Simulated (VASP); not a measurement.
VASP runs on a thin polar slab of CsCl share one base input (PBEsol GGA, plane waves, VASP's PBE PAW potentials (set 64)) and change the settings named in each case.

**INCAR**
```
ALGO  =  Normal
EDIFF  =  1E-6
ENCUT  =  300
GGA  =  PS
ISIF  =  2
ISMEAR  =  1
LASPH  =  .TRUE.
LCHARG  =  .FALSE.
LMAXMIX  =  4
LREAL  =  .FALSE.
LWAVE  =  .FALSE.
NELM  =  100
PREC  =  Accurate
SIGMA  =  0.05
SYSTEM  =  CsCl
```

POSCAR:
```
CsCl
1
    5.8600770000     0.0000000000     0.0000000000
    2.9300380000     5.0749750000     0.0000000000
    0.0000000000     0.0000000000    21.9809000000
Cs Cl
3 3
Direct
  0.9650260000   0.6427780000   0.4144470000
  0.6546330000   0.2875980000   0.5298040000
  0.3227150000   0.9682750000   0.6353520000
  0.6403870000   0.3016410000   0.3672820000
  0.3041300000   0.9972350000   0.4713270000
  0.9552250000   0.6314150000   0.5817860000
```

### KPOINTS
```
Automatic mesh
0
Gamma
5 5 1
0 0 0
```

POTCAR, in this order: Cs_sv Cl (PBE.64 set). Program: vasp_std.

| change | E(σ→0) (eV/atom) | largest force (eV/Å) | −TS (eV) |
|---|---|---|---|
| base run | -3.1195 | 1.189 | 0.0039 |
| EDIFF = 1E-03 | -3.1194 | 1.182 | 0.0039 |
| IVDW = 13 | -3.1697 | ___ | 0.0039 |
| KPOINTS 3×3×1 Γ-centred mesh | -3.1195 | 1.188 | 0.0044 |
| KPOINTS 2×2×1 Γ-centred mesh | -3.1166 | 1.179 | 0.0050 |
| ISMEAR = 0, SIGMA = 0.01 | -3.1197 | 1.188 | 0.0000 |

Complete the blanks.

- IVDW = 13, largest force (eV/Å): 1.193

Energies of different potentials or functionals have different zeros.  The cell holds a wide vacuum, so values per volume refer to the whole cell. Unless said otherwise, spin-orbit coupling is left out, though it shifts the bands of the heavy elements here.

Left out are runs that ran out of time, are held back, or changed the cell or the kind of run, fixed moments of cells without a moment, rows past the twelfth, gaps on odd meshes, pressures of charged cells and columns that move by less than the noise.

The slab ends in Cl on one face and Cs on the other, its atoms are shifted slightly off their lattice sites and not relaxed, and no dipole correction is applied. The large forces and the nonzero −TS belong to this distorted polar slab, not to bulk CsCl at its equilibrium structure, which is an insulator.
